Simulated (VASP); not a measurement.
**A VASP study of Nb3Sb (r2SCAN): structure first, properties next**

What structure does Nb3Sb take at this level, and what are its properties? The steps: relaxing cell and atoms (r2SCAN), density, ELF and potential (r2SCAN), band structure (r2SCAN), total and projected DOS (r2SCAN), band structure (r2SCAN + SOC), electric field gradients (r2SCAN) and zone-centre phonons (r2SCAN). The start is a cell from a database of measured crystal structures.

Program: VASP 6.6.1. Level of theory: r2SCAN; plane waves and PAW (Nb_sv, Sb), in the first sound run; inputs show where later runs differ. Results are calculated unless marked as measured.

### 1. The starting structure

Before any relaxation, the start is as follows. Symmetry: Pm-3n, No. 223, cubic system. Conventional cell: a = 5.264 Å, b = 5.264 Å, c = 5.264 Å, α = 90.00°, β = 90.00°, γ = 90.00°. Nearest to Nb lie 2 Nb at 2.63 Å and 4 Sb at 2.94 Å. Nearest to Sb lie 12 Nb at 2.94 Å. Farther neighbours are not listed.

### 2. Relaxing cell and atoms (r2SCAN)

Properties are meant for the cell that this level of theory prefers, so cell and atoms are relaxed first (ISIF = 3) until forces and stress are small; EDIFFG sets the threshold. r2SCAN adds the kinetic-energy density, costs more than a GGA and is run with LASPH.

File INCAR:

```
SYSTEM = Nb3Sb
PREC = Accurate
ENCUT = 400
EDIFF = 1E-06
NELM = 100
ISMEAR = 1
SIGMA = 0.2
LREAL = .FALSE.
ALGO = Normal
METAGGA = R2SCAN
LASPH = .TRUE.
NBANDS = 54
LORBIT = 11
LWAVE = .FALSE.
LCHARG = .FALSE.
KPAR = 4
IBRION = 2
NSW = 60
ISIF = 3
EDIFFG = -0.01
```

File POSCAR:

```
Nb3Sb
1.0
    5.2643000000      0.0000000000      0.0000000000
    0.0000000000      5.2643000000      0.0000000000
    0.0000000000      0.0000000000      5.2643000000
Nb Sb
6 2
Direct
    0.2500000000      0.0000000000      0.5000000000
    0.5000000000      0.7500000000      0.0000000000
    0.7500000000      0.0000000000      0.5000000000
    0.5000000000      0.2500000000      0.0000000000
    0.0000000000      0.5000000000      0.7500000000
    0.0000000000      0.5000000000      0.2500000000
    0.0000000000      0.0000000000      0.0000000000
    0.5000000000      0.5000000000      0.5000000000
```

File KPOINTS:

```
Automatic mesh
0
Gamma
4 4 4
0 0 0
```

PAW data sets: Nb_sv and Sb (PBE family, release 64).

Launch:

```
$ mpirun -np 4 vasp_std
```

Log:

```text
[banner, memory and clock lines left out]
running    4 mpi-ranks, on    1 nodes
 distrk:  each k-point on    1 cores,    4 groups
 distr:  one band on    1 cores,    1 groups

 POSCAR found type information on POSCAR NbSb
 POSCAR found :  2 types and       8 ions
|                                                                             |
|               ----> ADVICE to this user running VASP <----                  |
|                                                                             |
|     You enforced a specific xc type in the INCAR file but a different       |
|     [... a line on the potential file left out ...]
|     I HOPE YOU KNOW WHAT YOU ARE DOING!                                     |
|                                                                             |

 LDA part: xc-table for (None), standard interpolation
 POSCAR, INCAR and KPOINTS ok, starting setup
 FFT: planning ... GRIDC
 FFT: planning ... GRID_SOFT
 FFT: planning ... GRID
 WAVECAR not read
 entering main loop
       N       E                     dE             d eps       ncg     rms          rms(c)
DAV:   1     0.815411320388E+03    0.81541E+03   -0.41972E+04  1112   0.141E+03
DAV:   2    -0.148041571044E+03   -0.96345E+03   -0.94416E+03  1330   0.577E+02
DAV:   3    -0.234010538641E+03   -0.85969E+02   -0.83628E+02  1784   0.121E+02
DAV:   4    -0.242393473365E+03   -0.83829E+01   -0.83170E+01  1898   0.350E+01
DAV:   5    -0.243027956947E+03   -0.63448E+00   -0.63304E+00  1832   0.901E+00    0.262E+01
DAV:   6    -0.203223458589E+03    0.39804E+02   -0.20934E+01  1608   0.296E+01    0.554E+00
DAV:   7    -0.203258776822E+03   -0.35318E-01   -0.11100E+00  1512   0.590E+00    0.291E+00
DAV:   8    -0.203324473354E+03   -0.65697E-01   -0.38942E-01  1720   0.351E+00    0.140E+00
DAV:   9    -0.203330632434E+03   -0.61591E-02   -0.67633E-02  1752   0.135E+00    0.496E-01
DAV:  10    -0.203333449572E+03   -0.28171E-02   -0.74564E-03  1536   0.509E-01    0.252E-01
DAV:  11    -0.203333349050E+03    0.10052E-03   -0.31692E-03  1536   0.324E-01    0.398E-02
DAV:  12    -0.203333349348E+03   -0.29803E-06   -0.30105E-04  1592   0.104E-01    0.200E-02
DAV:  13    -0.203333339656E+03    0.96916E-05   -0.32574E-05  1824   0.246E-02    0.644E-03
DAV:  14    -0.203333338746E+03    0.91000E-06   -0.19614E-06  1024   0.721E-03
   1 F= -.20333334E+03 E0= -.20333871E+03  d E =-.203333E+03
 curvature:   0.00 expect dE= 0.000E+00 dE for cont linesearch  0.000E+00
 trial: gam= 0.00000 g(F)=  0.451E-49 g(S)=  0.175E-01 ort = 0.000E+00 (trialstep = 0.100E+01)
 search vector abs. value=  0.175E-01
 bond charge predicted
       N       E                     dE             d eps       ncg     rms          rms(c)
DAV:   1    -0.203505669071E+03   -0.17233E+00   -0.79029E+00  1184   0.218E+01    0.326E+00
DAV:   2    -0.203368494323E+03    0.13717E+00   -0.79365E-01  1512   0.563E+00    0.158E+00
DAV:   3    -0.203320268394E+03    0.48226E-01   -0.24648E-01  1692   0.271E+00    0.626E-01
DAV:   4    -0.203322095696E+03   -0.18273E-02   -0.31843E-02  1544   0.638E-01    0.240E-01
DAV:   5    -0.203323624992E+03   -0.15293E-02   -0.10001E-02  1762   0.432E-01    0.217E-01
DAV:   6    -0.203324652872E+03   -0.10279E-02   -0.24839E-03  1928   0.163E-01    0.651E-02
DAV:   7    -0.203324693644E+03   -0.40772E-04   -0.34977E-04  1816   0.744E-02    0.129E-02
DAV:   8    -0.203324703360E+03   -0.97152E-05   -0.65694E-05  1496   0.286E-02    0.852E-03
DAV:   9    -0.203324702540E+03    0.81909E-06   -0.33473E-06  1088   0.825E-03
   2 F= -.20332470E+03 E0= -.20333082E+03  d E =0.863621E-02
 trial-energy change:    0.008636  1 .order    0.008370   -0.017488    0.034229
 step:   0.3313(harm=  0.3381)  dis= 0.00000  next Energy=  -203.336226 (dE=-0.289E-02)
 bond charge predicted
       N       E                     dE             d eps       ncg     rms          rms(c)
DAV:   1    -0.203417552392E+03   -0.92849E-01   -0.35258E+00  1142   0.146E+01    0.225E+00
DAV:   2    -0.203355426212E+03    0.62126E-01   -0.33950E-01  1466   0.376E+00    0.104E+00
DAV:   3    -0.203333871007E+03    0.21555E-01   -0.11138E-01  1678   0.185E+00    0.454E-01
DAV:   4    -0.203334853780E+03   -0.98277E-03   -0.15549E-02  1540   0.470E-01    0.172E-01
DAV:   5    -0.203335553199E+03   -0.69942E-03   -0.43690E-03  1762   0.287E-01    0.139E-01
DAV:   6    -0.203336150241E+03   -0.59704E-03   -0.11022E-03  1936   0.119E-01    0.564E-02
DAV:   7    -0.203336238296E+03   -0.88055E-04   -0.17224E-04  1826   0.519E-02    0.827E-03
DAV:   8    -0.203336234035E+03    0.42608E-05   -0.27007E-05  1282   0.193E-02    0.705E-03
DAV:   9    -0.203336234846E+03   -0.81096E-06   -0.15929E-06   842   0.650E-03
   3 F= -.20333623E+03 E0= -.20334187E+03  d E =-.289610E-02
 curvature:  -0.17 expect dE=-0.353E-07 dE for cont linesearch -0.353E-07
 trial: gam= 0.00000 g(F)=  0.206E-49 g(S)=  0.209E-06 ort =-0.605E-04 (trialstep = 0.866E+00)
 search vector abs. value=  0.209E-06
 reached required accuracy - stopping structural energy minimisation
```

Wall time 3 min (4 MPI ranks of AMD EPYC 7R13 (Zen 3), shared host); peak memory 0.89 GiB.

Lines that name or quote the potential files are left out of all logs, and their timing lines are given in words.

Parts of OUTCAR (step 2):

```text
ion  position               nearest neighbor table
   1  0.250  0.000  0.500-   3 2.63   3 2.63   8 2.94   7 2.94   8 2.94   7 2.94
   2  0.500  0.750  0.000-   4 2.63   4 2.63   8 2.94   8 2.94   7 2.94   7 2.94
   3  0.750  0.000  0.500-   1 2.63   1 2.63   8 2.94   7 2.94   8 2.94   7 2.94
   4  0.500  0.250  0.000-   2 2.63   2 2.63   8 2.94   8 2.94   7 2.94   7 2.94
   5  0.000  0.500  0.750-   6 2.63   6 2.63   8 2.94   7 2.94   7 2.94   8 2.94
   6  0.000  0.500  0.250-   5 2.63   5 2.63   8 2.94   7 2.94   7 2.94   8 2.94
   7  0.000  0.000  0.000-   1 2.94   2 2.94   3 2.94   4 2.94   5 2.94   6 2.94   1 2.94   3 2.94
                             5 2.94   6 2.94   2 2.94   4 2.94
   8  0.500  0.500  0.500-   1 2.94   2 2.94   3 2.94   4 2.94   5 2.94   6 2.94   2 2.94   4 2.94
                             1 2.94   3 2.94   5 2.94   6 2.94

  LATTYP: Found a simple cubic cell.
 ALAT       =     5.2643000000

 Subroutine GETGRP returns: Found 48 space group operations
 (whereof 24 operations were pure point group operations)

The static configuration has the point symmetry T_h .
 The point group associated with its full space group is O_h .

 Found     10 irreducible k-points:

   k-points           NKPTS =     10   k-points in BZ     NKDIM =     10   number of bands    NBANDS=     54

   dimension x,y,z NGX =    36 NGY =   36 NGZ =   36
   dimension x,y,z NGXF=    72 NGYF=   72 NGZF=   72

   ENCUT  =  400.0 eV  29.40 Ry    5.42 a.u.   8.58  8.58  8.58*2*pi/ulx,y,z

   NELECT =      88.0000    total number of electrons

 k-points in reciprocal lattice and weights: Automatic mesh
   0.00000000  0.00000000  0.00000000       0.016
   0.25000000  0.00000000  0.00000000       0.094
   0.50000000  0.00000000  0.00000000       0.047
   0.25000000  0.25000000  0.00000000       0.188
   0.50000000  0.25000000  0.00000000       0.188
   0.50000000  0.50000000  0.00000000       0.047
   0.25000000  0.25000000  0.25000000       0.125
   0.50000000  0.25000000  0.25000000       0.188
   0.50000000  0.50000000  0.25000000       0.094
   0.50000000  0.50000000  0.50000000       0.016

 average (electrostatic) potential at core
       1 -81.6670       2 -81.6670       3 -81.6670       4 -81.6670       5 -81.6670
       6 -81.6670       7 -85.8998       8 -85.8998

 E-fermi :  11.7780

 k-point     1 :       0.0000    0.0000    0.0000
  band No.  band energies     occupation
    ...
     40      10.8772      2.00000
     41      10.8772      2.00000
     42      10.8772      2.00000
     43      11.5923      2.03195
     44      11.5923      2.03195
     45      12.9512     -0.00000
     46      14.2913     -0.00000
     47      14.2913     -0.00000
     48      14.2913     -0.00000
     49      15.1860     -0.00000
    ...

 k-point     2 :       0.2500    0.0000    0.0000
  band No.  band energies     occupation
    ...
     40      10.8164      2.00000
     41      10.8164      2.00000
     42      10.8354      2.00000
     43      11.5875      2.03888
     44      11.6185      1.97881
     45      13.2488     -0.00000
     46      13.9577     -0.00000
     47      14.0256     -0.00000
     48      14.0256     -0.00000
     49      14.8194     -0.00000
    ...

 k-point     3 :       0.5000    0.0000    0.0000
  band No.  band energies     occupation
    ...
     40      10.4230      2.00000
     41      10.6228      2.00000
     42      10.6228      2.00000
     43      11.1538      2.00009
     44      11.1538      2.00009
     45      13.2253     -0.00000
     46      13.2253     -0.00000
     47      14.0007     -0.00000
     48      14.0007     -0.00000
     49      14.3892     -0.00000
    ...

  Total       -0.0033986     -0.0033986     -0.0033986      0.0000000      0.0000000      0.0000000
  in kB       -0.0371053     -0.0371053     -0.0371053      0.0000000      0.0000000      0.0000000
  external PRESSURE =      -0.0371053 kB  Pullay stress =       0.0000000 kB

  energy-cutoff  :      400.00
  volume of cell :      146.75
      direct lattice vectors                 reciprocal lattice vectors
     5.274641082  0.000000000 -0.000000000     0.189586359 -0.000000000  0.000000000
     0.000000000  5.274641082  0.000000000    -0.000000000  0.189586359 -0.000000000
    -0.000000000  0.000000000  5.274641082     0.000000000 -0.000000000  0.189586359

 POSITION                                       TOTAL-FORCE (eV/Angst)
 -----------------------------------------------------------------------------------
      1.31866      0.00000      2.63732         0.000000      0.000000      0.000000
      2.63732      3.95598      0.00000        -0.000000     -0.000000     -0.000000
      3.95598      0.00000      2.63732        -0.000000      0.000000     -0.000000
      2.63732      1.31866     -0.00000         0.000000      0.000000     -0.000000
      0.00000      2.63732      3.95598         0.000000      0.000000     -0.000000
      0.00000      2.63732      1.31866        -0.000000     -0.000000      0.000000
      0.00000      0.00000      0.00000        -0.000000     -0.000000      0.000000
      2.63732      2.63732      2.63732        -0.000000     -0.000000      0.000000
 -----------------------------------------------------------------------------------
    total drift:                                0.000000      0.000000     -0.000000

  FREE ENERGIE OF THE ION-ELECTRON SYSTEM (eV)
  ---------------------------------------------------
  free  energy   TOTEN  =      -203.3362348462 eV

  energy  without entropy=     -203.3531270359  energy(sigma->0) =     -203.34186558

 reached required accuracy - stopping structural energy minimisation

 total charge
# of ion       s       p       d       tot
------------------------------------------
    1        2.173   6.006   2.533  10.712
    2        2.173   6.006   2.533  10.712
    3        2.173   6.006   2.533  10.712
    4        2.173   6.006   2.533  10.712
    5        2.173   6.006   2.533  10.712
    6        2.173   6.006   2.533  10.712
    7        1.038   1.386   0.111   2.536
    8        1.038   1.386   0.111   2.536
--------------------------------------------------
tot         15.116  38.806  15.422  69.344

[... 3 further parts left out ...]
```

CONTCAR:

```
Nb3Sb
   1.00000000000000
     5.2746410823245267    0.0000000000000000   -0.0000000000000000
     0.0000000000000000    5.2746410823245267    0.0000000000000000
    -0.0000000000000000    0.0000000000000000    5.2746410823245267
  Nb              Sb
     6     2
Direct
     0.2500000000000000    0.0000000000000000    0.5000000000000000
     0.5000000000000000    0.7500000000000000    0.0000000000000000
     0.7500000000000000    0.0000000000000000    0.5000000000000000
     0.5000000000000000    0.2500000000000000    0.0000000000000000
     0.0000000000000000    0.5000000000000000    0.7500000000000000
     0.0000000000000000    0.5000000000000000    0.2500000000000000
     0.0000000000000000    0.0000000000000000    0.0000000000000000
     0.5000000000000000    0.5000000000000000    0.5000000000000000
```

The k-mesh is coarse for a metal. The PAW data sets were made with PBE, which is usual practice but a small mismatch for other functionals. The run keeps the 48 symmetry operations of its start, so it cannot find a distortion of lower symmetry.

Step by step:

| step | energy less that of the first step (eV) | largest force (eV/Å) | pressure (GPa) | volume (Å³) |
| --- | --- | --- | --- | --- |
| 1 | 0.0000 | 0.0000 | 1.08 | 145.89 |
| 2 | 0.0086 | 0.0000 | -2.08 | 148.50 |
| 3 | -0.0029 | 0.0000 | 0.00 | 146.75 |

| conventional cell, symmetrised | before | after | change |
| --- | --- | --- | --- |
| a (Å) | 5.264 | 5.275 | +0.2 % |
| b (Å) | 5.264 | 5.275 | +0.2 % |
| c (Å) | 5.264 | 5.275 | +0.2 % |
| volume (Å³/atom) | 18.24 | 18.34 | +0.6 % |

Final coordinates:

```cif
data_structure
_symmetry_space_group_name_H-M 'P 1'
_symmetry_Int_Tables_number 1
_cell_length_a 5.2746
_cell_length_b 5.2746
_cell_length_c 5.2746
_cell_angle_alpha 90.000
_cell_angle_beta 90.000
_cell_angle_gamma 90.000
_cell_volume 146.75
loop_
_atom_site_label
_atom_site_type_symbol
_atom_site_fract_x
_atom_site_fract_y
_atom_site_fract_z
_atom_site_occupancy
Nb1 Nb 0.25000 0.00000 0.50000 1
Nb2 Nb 0.50000 0.75000 0.00000 1
Nb3 Nb 0.75000 0.00000 0.50000 1
Nb4 Nb 0.50000 0.25000 0.00000 1
Nb5 Nb 0.00000 0.50000 0.75000 1
Nb6 Nb 0.00000 0.50000 0.25000 1
Sb7 Sb 0.00000 0.00000 0.00000 1
Sb8 Sb 0.50000 0.50000 0.50000 1
```

This step gave:

| Property | Result |
| --- | --- |
| electrons | 88 |
| bands | 54 |
| irreducible k-points | 10 |
| symmetry operations | 48 |
| free energy (TOTEN) | -203.3362 eV |
| energy at zero smearing | -203.3419 eV |
| Fermi energy | 11.78 eV |
| pressure | -0.003711 GPa |
| metallic, judged on the points sampled | yes |
| SCF cycles over all ionic steps | 32 |

It ends with forces that vanish by symmetry and a pressure of 0.00 GPa. The volume lies +0.6 % from that of the database's start.

[end of part 1 of 6]

[Lines on the potential files, build, host, timing and source positions are cut from VASP's logs without a mark.]

[Logs are printed without paths, hosts, clocks, repeated set-up lines and the standing remarks that a program may print on its own settings, such as how far it seeks lower states.]

[Hosts, paths, dates, database ids (printed as entryN), source tags and the programs' standing remarks are cut or masked in the printed files.]

[A measured line is paired with the nearest computed mode of its activity, which favours agreement.]

[In band tables of VASP the shares of atoms and orbitals are scaled to a sum of 1 inside the atoms' spheres.]
